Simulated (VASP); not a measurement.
Method: revPBE GGA, VASP's PBE PAW potentials (set 64) (plane waves; VASP).

VASP ran on this input.

**KPOINTS**
```
K-points
0
gamma
9 9 9
```

### POSCAR
```
As
14.8982710
  0.5000000054  -0.1221178127   0.0805382232
  0.5000000054   0.1221178127   0.0805382232
  0.4376198702   0.0000000000   0.2826446269
As
2
Cart
  0.2843175004   0.0000000000   0.0877545366
  1.1533023806  -0.0000000000   0.3559665367
```

### INCAR
```
LWAVE=.FALSE.
ENCUT=520   # plane-wave cut-off (eV)
LASPH=.TRUE.   # aspherical one-centre terms
ALGO=Normal   # blocked Davidson
LCHARG=.TRUE.
LORBIT=11
PREC=Accurate
LREAL=.FALSE.   # projection in real space or not
NEDOS=601
SYSTEM=As
ISIF=2   # forces and stress, cell fixed
GGA=RE   # revPBE
EDIFF=1E-7   # SCF stop (eV)
LMAXMIX=4
ISMEAR=-5
NELM=100
```

POTCAR, in this order: As (PBE.64 set). Program: vasp_std.

Output of the run:

File OSZICAR:
```
       N       E                     dE             d eps       ncg     rms          rms(c)
DAV:   1     0.426727662655E+02    0.42673E+02   -0.38177E+03  1530   0.846E+02
DAV:   2    -0.635252843762E+01   -0.49025E+02   -0.48322E+02  2293   0.119E+02
DAV:   3    -0.886016263075E+01   -0.25076E+01   -0.25045E+01  2094   0.345E+01
DAV:   4    -0.888272240112E+01   -0.22560E-01   -0.22551E-01  1975   0.352E+00
DAV:   5    -0.888283493355E+01   -0.11253E-03   -0.11253E-03  1841   0.233E-01    0.324E+00
DAV:   6    -0.885648288110E+01    0.26352E-01   -0.14917E-02  1636   0.857E-01    0.195E+00
DAV:   7    -0.884068763912E+01    0.15795E-01   -0.35332E-02  1760   0.131E+00    0.131E-01
DAV:   8    -0.884144509262E+01   -0.75745E-03   -0.23931E-03  1670   0.326E-01    0.392E-02
DAV:   9    -0.884144199454E+01    0.30981E-05   -0.60098E-04  1702   0.197E-01    0.225E-02
DAV:  10    -0.884142984476E+01    0.12150E-04   -0.87579E-05  1571   0.929E-02    0.583E-03
DAV:  11    -0.884142261996E+01    0.72248E-05   -0.13950E-05  1896   0.334E-02    0.416E-03
DAV:  12    -0.884142331093E+01   -0.69097E-06   -0.19356E-06  1588   0.144E-02    0.113E-03
DAV:  13    -0.884142335270E+01   -0.41772E-07   -0.44550E-07  1761   0.651E-03
   1 F= -.88414234E+01 E0= -.88414234E+01  d E =0.000000E+00
```

**OUTCAR**
```
------------------------ aborting loop because EDIFF is reached ----------------------------------------
  FORCE on cell =-STRESS in cart. coord.  units (eV):
  Direction    XX          YY          ZZ          XY          YZ          ZX
  --------------------------------------------------------------------------------------
  Total        0.0161718      0.0074560      0.0082863      0.0000000      0.0000000      0.0026901
  in kB        0.3024331      0.1394377      0.1549654      0.0000000      0.0000000      0.0503085
  external PRESSURE =       0.1989454 kB  Pullay stress =       0.0000000 kB
  volume of cell :       85.67
      direct lattice vectors                 reciprocal lattice vectors
     7.449135580 -1.819344268  1.199880275     0.089423748 -0.274824292 -0.138455167
     7.449135580  1.819344268  1.199880275     0.089423748  0.274824292 -0.138455167
     6.519779421  0.000000000  4.210916248    -0.050961731  0.000000000  0.316382272
 POSITION                                       TOTAL-FORCE (eV/Angst)
 -----------------------------------------------------------------------------------
      4.23584      0.00000      1.30739         0.004822      0.000000      0.001488
     17.18221      0.00000      5.30329        -0.004822      0.000000     -0.001488
 -----------------------------------------------------------------------------------
    total drift:                               -0.000000     -0.000000     -0.000000
  FREE ENERGIE OF THE ION-ELECTRON SYSTEM (eV)
  ---------------------------------------------------
  free  energy   TOTEN  =        -8.8414233527 eV

  energy  without entropy=       -8.8414233527  energy(sigma->0) =       -8.84142335

 total charge

# of ion       s       p       d       tot
------------------------------------------
    1        1.292   1.363   0.039   2.695
    2        1.292   1.363   0.039   2.695
--------------------------------------------------
tot          2.584   2.727   0.079   5.389
```
(Selected blocks of OUTCAR.)

The run started from As in the layered a7 structure. It was relaxed first, which changed the volume by +99 %: the layers came apart under revPBE, which has no dispersion term. The output is thus for nearly isolated arsenic layers with a band gap, not for bulk grey arsenic, a semimetal.
